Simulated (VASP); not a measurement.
```xyz
2
Lattice="2.0128 1.1621 3.6123 -2.0128 1.1621 3.6123 0.0000 -2.3241 3.6123" Properties=species:S:1:pos:R:3 pbc="T T T"
As     0.0000     0.0000     0.0000
Sb     0.0000     0.0000     5.4185
```

These are r2SCAN meta-GGA, VASP's PBE PAW potentials (set 64) (plane waves; VASP) values and carry that method's errors. Settings: 400 eV cut-off, 7×7×7 Γ-centred mesh, Gaussian smearing of 0.050 eV, potentials As Sb.

Energy and stress use the plane-wave basis of the starting cell. Symmetry holds each atom midway between its neighbouring layers, with six equal As–Sb bonds. This is the undistorted parent of the arsenic-type structure, not the buckled layers of real SbAs.

### Question
The ions, cell shape and volume are relaxed. Predict the relaxed structure.

### Answer

```xyz
2
Lattice="2.0453 1.1809 3.3853 -2.0453 1.1809 3.3853 0.0000 -2.3618 3.3853" Properties=species:S:1:pos:R:3 pbc="T T T"
As     0.0000     2.3618     6.7707
Sb     0.0000     0.0000     5.0780
```
Space group R-3m (166), at a tolerance of 0.03 Å.

### Question
How do energy and volume change from the first to the last step?

### Answer
The energy (σ→0) changes by -19.8 meV/atom and the volume by -3.2 %, in 14 ionic steps.

The starting cell comes from an SbAs entry (R-3m) of the Crystallography Open Database, whose conditions weren't checked. Symmetry was kept, so the run can't find the shift of the As and Sb layers towards each other in pairs that gives real SbAs three short and three long bonds per atom. The relaxed cell and volume are those of the undistorted structure.
